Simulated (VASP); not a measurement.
# BiO6 (Pm-3m) in VASP: notebook, part 2 of 2

VASP 6.6.1. Earlier steps stand in the parts before.

## 3. Relaxation of cell and atoms, PBE (species swapped into the DyB6 type (Pm-3m, No. 221))

INCAR

```
PREC = Accurate
ENCUT = 600
EDIFF = 1E-7
ISMEAR = 0
SIGMA = 0.1
LREAL = False
LASPH = True
NELM = 100
ALGO = Fast
ISIF = 3
LWAVE = False
LCHARG = False
GGA = PE
IBRION = 2
NSW = 100
EDIFFG = -0.01
```

KPOINTS

```
regular mesh
0
Gamma
  8 8 8
```

POSCAR

```
BiO6
1.0
    4.9001402598      0.0000000000      0.0000000000
    0.0000000000      4.9001402598      0.0000000000
    0.0000000000      0.0000000000      4.9001402598
Bi O
1 6
Direct
    0.0000000000      0.0000000000      0.0000000000
    0.1276204740      0.5000000000      0.5000000000
    0.5000000000      0.8723795260      0.5000000000
    0.5000000000      0.1276204740      0.5000000000
    0.8723795260      0.5000000000      0.5000000000
    0.5000000000      0.5000000000      0.1276204740
    0.5000000000      0.5000000000      0.8723795260
```

Potentials or basis: VASP PAW PBE potentials, release 64 (Bi_d, O).

Started as:

```console
> cat potpaw_PBE.64/Bi_d/POTCAR potpaw_PBE.64/O/POTCAR > POTCAR
> mpirun -np 1 vasp_std > vasp.out
```

OUTCAR:

```text
PREC = Accurate
   ENCUT = 600
   EDIFF = 1E-7
   ISMEAR = 0
   LREAL = False
   LASPH = True
   NELM = 100
   ISIF = 3
   GGA = PE
   IBRION = 2
   NSW = 100
   EDIFFG = -0.01

 ion  position               nearest neighbor table
   1  0.000  0.000  0.000-
   2  0.128  0.500  0.500-   5 1.25
   3  0.500  0.872  0.500-   4 1.25
   4  0.500  0.128  0.500-   3 1.25
   5  0.872  0.500  0.500-   2 1.25
   6  0.500  0.500  0.128-   7 1.25
   7  0.500  0.500  0.872-   6 1.25

  LATTYP: Found a simple cubic cell.
 ALAT       =     4.9001402598

  Lattice vectors:

 A1 = (   4.9001402598,   0.0000000000,   0.0000000000)
 A2 = (   0.0000000000,   4.9001402598,   0.0000000000)
 A3 = (   0.0000000000,   0.0000000000,   4.9001402598)

Analysis of symmetry for initial positions (statically):
=====================================================================
[... 400 lines left out ...]
  free energy    TOTEN  =       -29.14864083 eV

  energy without entropy =      -29.08784495  energy(sigma->0) =      -29.11824289

 E-fermi :   1.9566     XC(G=0):  -8.9315

 val. band max:        1.9522967940   @ k =   0.3750   0.2500   0.0000
 cond. band min:       1.9573403289   @ k =   0.5000   0.2500   0.1250
 fundamental gap:      0.0050435349
 Fermi energy:         1.9565945360

 k-point     1 :       0.0000    0.0000    0.0000
  band No.  band energies     occupation
      1     -23.5840      2.00000
      2     -23.3025      2.00000
      3     -23.3025      2.00000
      4     -21.6212      2.00000
      5     -21.6212      2.00000
      6     -21.6141      2.00000
[... 781 lines left out ...]
     29       2.2742      0.00001
     30       2.3132      0.00000

 [... further k-points ...]

------------------------ aborting loop because EDIFF is reached ----------------------------------------

  FORCE on cell =-STRESS in cart. coord.  units (eV):
  Direction    XX          YY          ZZ          XY          YZ          ZX
  --------------------------------------------------------------------------------------
  -------------------------------------------------------------------------------------
  Total       -0.0010945     -0.0010945     -0.0010945      0.0000000      0.0000000      0.0000000
  in kB       -0.0151384     -0.0151384     -0.0151384      0.0000000      0.0000000      0.0000000
  external PRESSURE =      -0.0151384 kB  Pullay stress =       0.0000000 kB
[... 22 lines left out ...]
  FREE ENERGIE OF THE ION-ELECTRON SYSTEM (eV)
  ---------------------------------------------------
  free  energy   TOTEN  =       -29.1486408253 eV

  energy  without entropy=      -29.0878449494  energy(sigma->0) =      -29.11824289

 reached required accuracy - stopping structural energy minimisation
```

It took 14 min on 1 thread of Intel Xeon Platinum 8259CL at 2.50GHz (Skylake/Cascade Lake), shared host; peak memory 0.33 GiB.

What came out:

```yaml
Free_energy: -29.1486 eV
Relaxed_volume: 16.55 Å³/atom
Relaxed_cell: a = 4.875 Å, b = 4.875 Å, c = 4.875 Å, α = 90.00°, β = 90.00°, γ = 90.00°
Space_group_after_relaxing_to_0.05_Å: Pm-3m (No. 221)
Energy_gained_by_relaxing: 3.1 meV/atom
Ionic_steps: 10
Pressure_after_relaxing: 0.0 GPa
Band_gap_on_the_k_mesh: none (metal or under the smearing width)
```

Step by step:
```tsv
step	energy change (eV)	largest force (eV/Å)	pressure (GPa)	volume (Å³)
1	0.0000	0.8393	1.17	117.66
2	0.3243	2.7995	-6.03	119.76
3	-0.0188	0.0070	-0.40	118.03
4	-0.0188	0.0166	-0.36	118.02
5	-0.0188	0.0317	-0.34	118.01
6	-0.0199	0.0286	-0.25	117.49
7	-0.0215	0.0208	0.02	115.95
8	-0.0215	0.0201	0.04	115.83
9	-0.0210	0.1280	-0.24	115.87
10	-0.0215	0.0001	0.00	115.83
```

Final structure:
```xyz
7
Lattice="4.8746 0.0000 0.0000 0.0000 4.8746 0.0000 0.0000 0.0000 4.8746" Properties=species:S:1:pos:R:3 pbc="T T T"
Bi    4.8746    0.0000    0.0000
O     0.6335    2.4373    2.4373
O     2.4373    4.2412    2.4373
O     2.4373    0.6335    2.4373
O     4.2412    2.4373    2.4373
O     2.4373    2.4373    0.6335
O     2.4373    2.4373    4.2412
```

Caveat: the standard files for N, O and F lose accuracy on very short bonds; spin-orbit coupling is left out, which moves the levels of the heavy elements; an odd number of electrons without spin polarisation forces a metal; a magnetic or distorted state may lie lower.

## 4. Single point, PBE (species swapped into the DyB6 type (Pm-3m, No. 221))

INCAR

```
SYSTEM = BiO6
  ALGO = Normal
  EDIFF = 1E-7
  ENCUT = 520
  GGA = PE
  ISIF = 2
  ISMEAR = 0
  LASPH = .TRUE.
  LCHARG = .TRUE.
  LELF = .TRUE.
  LREAL = .FALSE.
  LVHAR = .TRUE.
  LWAVE = .FALSE.
  NBANDS = 34
  NELM = 60
  PREC = Accurate
  SIGMA = 0.1
```

KPOINTS

```
k-points
0
G
  4 4 4
  0 0 0
```

POSCAR

```
BiO6
1.0
    4.3218968600      0.0000000000      0.0000000000
    0.0000000000      4.3218968600      0.0000000000
    0.0000000000      0.0000000000      4.3218968600
Bi O
1 6
Direct
    0.0000000000      0.0000000000      0.0000000000
    0.1987293400      0.5000000000      0.5000000000
    0.5000000000      0.8012706600      0.5000000000
    0.5000000000      0.1987293400      0.5000000000
    0.8012706600      0.5000000000      0.5000000000
    0.5000000000      0.5000000000      0.1987293400
    0.5000000000      0.5000000000      0.8012706600
```

Started as:

```console
> cat potpaw_PBE.64/Bi_d/POTCAR potpaw_PBE.64/O/POTCAR > POTCAR
> mpirun -np 1 vasp_std > vasp.out
```

Wall time 21 s (1 thread of Intel Xeon Platinum 8259CL at 2.50GHz (Skylake/Cascade Lake), shared host); peak memory 0.18 GiB.

It converged, with:

| Property | Result |
| --- | --- |
| Free energy | -20.0666 eV |
| Pressure | 29.9 GPa |
| Largest force | 6.302 eV/Å |
| Band gap on the k mesh | none (metal or under the smearing width) |

Forces in eV/Å, atoms in the order of the input:
```
Bi   0.000  0.000  0.000
O   -6.302  0.000  0.000
O    0.000  6.302  0.000
O    0.000 -6.302  0.000
O    6.302  0.000  0.000
O    0.000  0.000 -6.302
O    0.000  0.000  6.302
```

Levels at points of the mesh, in eV from the Fermi level:
```csv
k point,band 22,band 23,band 24,band 25,band 26,band 27,band 28,band 29
"(0.00, 0.00, 0.00)",-3.57,-2.21,-2.21,0.32,0.32,0.32,1.50,1.50
"(0.50, 0.00, 0.00)",-2.00,-2.00,-1.96,-0.96,0.17,0.17,1.25,1.25
"(0.50, 0.50, 0.00)",-1.21,-1.21,-1.20,-1.06,0.33,0.33,0.50,0.81
"(0.50, 0.50, 0.50)",-1.25,-1.06,-1.06,-1.06,-0.53,-0.53,-0.53,0.27
```

Caveat: the k mesh is coarse (spacing up to 0.36 Å⁻¹), so the values aren't converged; the pressure on the cell as given is tens of GPa; spin-orbit coupling is left out, which moves the levels of the heavy elements; an odd number of electrons without spin polarisation forces a metal; a magnetic or distorted state may lie lower.

## 5. Summary

```csv
task,cell,k mesh,cutoff (eV),mesh quality,gap on the mesh (eV),pressure (GPa),largest force (eV/Å)
single point,"species swapped into the DyB6 type (Pm-3m, No. 221)",8 × 8 × 8,520,not flagged,none,1.2,0.87
relaxation of cell and atoms,"relaxed from: species swapped into the DyB6 type (Pm-3m, No. 221)",8 × 8 × 8,600,not flagged,none,0.0,-
single point,"species swapped into the DyB6 type (Pm-3m, No. 221)",4 × 4 × 4,520,coarse,none,29.9,6.30
```

Alike in all rows: level PBE; potentials or basis VASP PAW PBE potentials, release 64 (Bi_d, O); no spin polarisation; smearing gaussian 0.1 eV.

Caveats: some runs use coarse meshes; spin-orbit coupling is left out, which moves the levels of the heavy elements; an odd number of electrons without spin polarisation forces a metal; a magnetic or distorted state may lie lower; the standard files for N, O and F lose accuracy on very short bonds (some runs); the pressure on the cell as given is tens of GPa (some runs).

Absolute energies hang on the potentials; compare differences alone.
